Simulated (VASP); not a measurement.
Computed with PBE GGA, VASP's PBE PAW potentials (set 64) (plane waves; VASP).

The input files of a VASP run:

File KPOINTS:
```
Automatic mesh
0
Gamma
2 2 2
0 0 0
```

File POSCAR:
```
PtAs2
1
    6.0183570000     0.0000000000     0.0000000000
    0.0000000000     6.0183570000     0.0000000000
    0.0000000000     0.0000000000     6.0183570000
As Pt
8 4
Direct
  0.6170000000   0.8830000000   0.1170000000
  0.1170000000   0.6170000000   0.8830000000
  0.6170000000   0.6170000000   0.6170000000
  0.3830000000   0.3830000000   0.3830000000
  0.8830000000   0.1170000000   0.6170000000
  0.8830000000   0.3830000000   0.1170000000
  0.1170000000   0.8830000000   0.3830000000
  0.3830000000   0.1170000000   0.8830000000
  0.0000000000   0.5000000000   0.5000000000
  0.5000000000   0.0000000000   0.5000000000
  0.0000000000   0.0000000000   0.0000000000
  0.5000000000   0.5000000000   0.0000000000
```

**INCAR**
```
ALGO  =  Normal
EDIFF  =  1E-6
ENCUT  =  240
GGA  =  PE
ISIF  =  2
ISMEAR  =  0
LASPH  =  .TRUE.
LCHARG  =  .FALSE.
LMAXMIX  =  6
LREAL  =  .FALSE.
LWAVE  =  .FALSE.
NELM  =  100
PREC  =  Accurate
SIGMA  =  0.01
SYSTEM  =  PtAs2
```

POTCAR, in this order: As Pt (PBE.64 set). Program: vasp_std.

What VASP printed:

**OSZICAR**
```
       N       E                     dE             d eps       ncg     rms          rms(c)
DAV:   1     0.246757664598E+03    0.24676E+03   -0.22331E+04   392   0.782E+02
DAV:   2    -0.565227977219E+02   -0.30328E+03   -0.28853E+03   480   0.192E+02
DAV:   3    -0.706569764462E+02   -0.14134E+02   -0.13950E+02   456   0.417E+01
DAV:   4    -0.709301626974E+02   -0.27319E+00   -0.27238E+00   472   0.574E+00
DAV:   5    -0.709363972047E+02   -0.62345E-02   -0.62302E-02   456   0.805E-01    0.217E+01
DAV:   6    -0.681090975421E+02    0.28273E+01   -0.23382E+01   448   0.243E+01    0.889E+00
DAV:   7    -0.676100324078E+02    0.49907E+00   -0.31445E+00   432   0.921E+00    0.505E+00
DAV:   8    -0.675335004231E+02    0.76532E-01   -0.29304E-01   440   0.195E+00    0.109E+00
DAV:   9    -0.675180572135E+02    0.15443E-01   -0.53393E-02   440   0.127E+00    0.316E-01
DAV:  10    -0.675187266975E+02   -0.66948E-03   -0.47295E-03   408   0.266E-01    0.935E-02
DAV:  11    -0.675187644003E+02   -0.37703E-04   -0.55995E-04   464   0.111E-01    0.215E-02
DAV:  12    -0.675187564368E+02    0.79635E-05   -0.96763E-05   448   0.484E-02    0.691E-03
DAV:  13    -0.675187563680E+02    0.68828E-07   -0.61714E-06   400   0.920E-03
   1 F= -.67518756E+02 E0= -.67518756E+02  d E =-.483931E-13
```

### OUTCAR
```
------------------------ aborting loop because EDIFF is reached ----------------------------------------
  FORCE on cell =-STRESS in cart. coord.  units (eV):
  Direction    XX          YY          ZZ          XY          YZ          ZX
  --------------------------------------------------------------------------------------
  Total        2.3635026      2.3635026      2.3635026     -0.0000000      0.0000000     -0.0000000
  in kB       17.3713200     17.3713200     17.3713200     -0.0000000      0.0000000     -0.0000000
  external PRESSURE =      17.3713200 kB  Pullay stress =       0.0000000 kB
  volume of cell :      217.99
      direct lattice vectors                 reciprocal lattice vectors
     6.018357000  0.000000000  0.000000000     0.166158305  0.000000000  0.000000000
     0.000000000  6.018357000  0.000000000     0.000000000  0.166158305  0.000000000
     0.000000000  0.000000000  6.018357000     0.000000000  0.000000000  0.166158305
  FREE ENERGIE OF THE ION-ELECTRON SYSTEM (eV)
  ---------------------------------------------------
  free  energy   TOTEN  =       -67.5187563680 eV

  energy  without entropy=      -67.5187563680  energy(sigma->0) =      -67.51875637
```
(Selected blocks of OUTCAR.)

At this cut-off the stress carries a Pulay error, which pulls relaxed volumes low.

The structure is a typed PtAs2 crystal. The cell was not relaxed at this level. The k-mesh is coarse (spacing up to 0.52 per Å, 2π included), so the numbers may not be converged in it. The run is one of a series of settings (ENCUT = 240, KPOINTS 2×2×2 Γ-centred mesh against the base run), some of them coarse on purpose.
